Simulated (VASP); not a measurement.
Given:

```
KF
1.0
    0.00000     2.65578     2.65578
    2.65578     0.00000     2.65578
    2.65578     2.65578     0.00000
K F
1 1
Cartesian
  0.00000   0.00000   0.00000
  2.65578   2.65578   2.65578
```

Computed with PBEsol GGA, VASP's PBE PAW potentials (set 64) (plane waves; VASP). Numerical set-up: 600 eV cut-off, 8×8×8 Γ-centred mesh, Gaussian smearing of 0.050 eV, potentials K_sv F.

Stress in GPa, positive for a compressed cell; the cube axes lie along x, y and z, and the ions stay on their sites.

| strain | σxx | σyy | σzz |
|---|---|---|---|
| none | -0.06 | -0.06 | -0.06 |
| εxx = -0.5 %, εzz = -0.5 % | 0.39 | 0.09 | 0.39 |
| εxx = -1.5 %, εyy = -1.5 %, εzz = -1.5 % | 1.65 | 1.65 | 1.65 |
| εxx = +1.0 %, εyy = +1.0 %, εzz = +1.0 % | -0.99 | -0.99 | -0.99 |

Q: Fit C11 and C12 to these rows, and predict the stress for εxx = +2.0 %.

A: Least squares on Δσ_i = −C11 ε_i − C12 (ε_j + ε_k) over all components shown gives C11 = 76 GPa and C12 = 16 GPa, and so σxx, σyy, σzz = -1.58, -0.38, -0.38 GPa. The run gave -1.29, -0.34, -0.34 GPa; the difference holds the non-linear terms and numerical noise.

Left out are shears, moved atoms, failed runs and, from the fit, strains over 2.5 %.

The compound is KF in the rock salt structure.
